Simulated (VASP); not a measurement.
Output of a VASP run:

**OSZICAR**
```
       N       E                     dE             d eps       ncg     rms          rms(c)
DAV:   1     0.137540647040E+03    0.13754E+03   -0.95981E+03  1728   0.141E+03
DAV:   2    -0.132222667940E+02   -0.15076E+03   -0.14265E+03  2068   0.374E+02
DAV:   3    -0.199891054177E+02   -0.67668E+01   -0.66022E+01  2360   0.773E+01
DAV:   4    -0.202850542307E+02   -0.29595E+00   -0.29332E+00  2372   0.144E+01
DAV:   5    -0.202901531885E+02   -0.50990E-02   -0.50982E-02  2332   0.180E+00    0.221E+01
DAV:   6    -0.166042263364E+02    0.36859E+01   -0.19784E+01  2104   0.351E+01    0.913E+00
DAV:   7    -0.165326672152E+02    0.71559E-01   -0.13151E+00  2240   0.927E+00    0.645E+00
DAV:   8    -0.165238558810E+02    0.88113E-02   -0.24359E-01  2028   0.440E+00    0.117E+00
DAV:   9    -0.165142584486E+02    0.95974E-02   -0.73003E-02  2204   0.171E+00    0.408E-01
DAV:  10    -0.165141067263E+02    0.15172E-03   -0.44761E-03  1964   0.765E-01    0.244E-01
DAV:  11    -0.165140916433E+02    0.15083E-04   -0.37097E-04  1964   0.219E-01    0.391E-02
DAV:  12    -0.165140891254E+02    0.25179E-05   -0.84602E-06  2352   0.294E-02    0.364E-03
DAV:  13    -0.165140891425E+02   -0.17105E-07   -0.49980E-07  1164   0.773E-03
   1 F= -.16514089E+02 E0= -.16514341E+02  d E =-.165141E+02
       N       E                     dE             d eps       ncg     rms          rms(c)
DAV:   1    -0.166016276494E+02   -0.87539E-01   -0.32630E+00  1744   0.214E+01    0.378E+00
DAV:   2    -0.165226084548E+02    0.79019E-01   -0.20558E-01  1772   0.548E+00    0.119E+00
DAV:   3    -0.165061281391E+02    0.16480E-01   -0.10418E-01  2480   0.298E+00    0.558E-01
DAV:   4    -0.165074405062E+02   -0.13124E-02   -0.16267E-03  2092   0.505E-01    0.308E-01
DAV:   5    -0.165087538696E+02   -0.13134E-02   -0.96294E-04  2372   0.180E-01    0.138E-01
DAV:   6    -0.165092262800E+02   -0.47241E-03   -0.75215E-04  2680   0.170E-01    0.246E-02
DAV:   7    -0.165092292984E+02   -0.30183E-05   -0.13436E-05  2004   0.401E-02    0.976E-03
DAV:   8    -0.165092292424E+02    0.55988E-07   -0.12654E-06  1424   0.142E-02
   2 F= -.16509229E+02 E0= -.16509492E+02  d E =0.485990E-02
       N       E                     dE             d eps       ncg     rms          rms(c)
DAV:   1    -0.165559137738E+02   -0.46684E-01   -0.13641E+00  1744   0.137E+01    0.252E+00
DAV:   2    -0.165212558761E+02    0.34658E-01   -0.78154E-02  1760   0.341E+00    0.749E-01
DAV:   3    -0.165149060141E+02    0.63499E-02   -0.45391E-02  2476   0.193E+00    0.375E-01
DAV:   4    -0.165155165430E+02   -0.61053E-03   -0.71388E-04  2060   0.326E-01    0.212E-01
DAV:   5    -0.165161184109E+02   -0.60187E-03   -0.46746E-04  2400   0.126E-01    0.850E-02
DAV:   6    -0.165163067535E+02   -0.18834E-03   -0.29775E-04  2628   0.110E-01    0.149E-02
DAV:   7    -0.165163076570E+02   -0.90349E-06   -0.63569E-06  1916   0.273E-02
   3 F= -.16516308E+02 E0= -.16516563E+02  d E =-.221851E-02
```

File OUTCAR:
```
------------------------ aborting loop because EDIFF is reached ----------------------------------------
  FORCE on cell =-STRESS in cart. coord.  units (eV):
  Direction    XX          YY          ZZ          XY          YZ          ZX
  --------------------------------------------------------------------------------------
  Total       -0.0019823     -0.0019823     -0.0019823      0.0000000      0.0000000     -0.0000000
  in kB       -0.1308140     -0.1308140     -0.1308140      0.0000000      0.0000000     -0.0000000
  external PRESSURE =      -0.1308140 kB  Pullay stress =       0.0000000 kB
  volume of cell :       24.28
      direct lattice vectors                 reciprocal lattice vectors
     0.000000000  2.298240018  2.298240018    -0.217557782  0.217557782  0.217557782
     2.298240018 -0.000000000  2.298240018     0.217557782 -0.217557782  0.217557782
     2.298240018  2.298240018  0.000000000     0.217557782  0.217557782 -0.217557782
  FREE ENERGIE OF THE ION-ELECTRON SYSTEM (eV)
  ---------------------------------------------------
  free  energy   TOTEN  =       -16.5163076570 eV

  energy  without entropy=      -16.5170733649  energy(sigma->0) =      -16.51656289

 reached required accuracy - stopping structural energy minimisation
```
(Selected blocks of OUTCAR.)

File POSCAR:
```
ZrN
1
    0.0000000000     2.2900000000     2.2900000000
    2.2900000000     0.0000000000     2.2900000000
    2.2900000000     2.2900000000     0.0000000000
Zr N
1 1
Direct
  0.0000000000   0.0000000000   0.0000000000
  0.5000000000   0.5000000000   0.5000000000
```

Q: Write an INCAR and KPOINTS that could have produced this output.

A: Several could match; the one computed here: the input of the run itself, optB88-vdW, plane waves, VASP's PBE PAW potentials (set 64).

**KPOINTS**
```
Automatic mesh
0
Gamma
12 12 12
0 0 0
```

**INCAR**
```
! general
SYSTEM    =  ZrN
PREC      =  Accurate
ENCUT     =  520
LREAL     =  .FALSE.   ! projection in real space or not
LASPH     =  .TRUE.

! electronic loop
EDIFF     =  1E-6   ! SCF stop (eV)
NELM      =  100   ! most electronic steps
ALGO      =  Normal   ! blocked Davidson
LMAXMIX   =  4

! smearing
ISMEAR    =  1   ! Methfessel-Paxton
SIGMA     =  0.1

! functional
GGA       =  BO
LUSE_VDW  =  .TRUE.
AGGAC     =  0.0
PARAM1    =  0.1833333333
PARAM2    =  0.22

! ions
IBRION    =  2
NSW       =  60
ISIF      =  3
EDIFFG    =  -0.01   ! ionic stop

! output
LWAVE     =  .FALSE.
LCHARG    =  .FALSE.
```

POTCAR, in this order: Zr_sv N (PBE.64 set). Program: vasp_std.

The compound is ZrN in the rock salt structure. This run relaxes it. Symmetry was kept, so distortions that lower it aren't found. The electron count is odd and the run is not spin-polarised, which forces a metal.
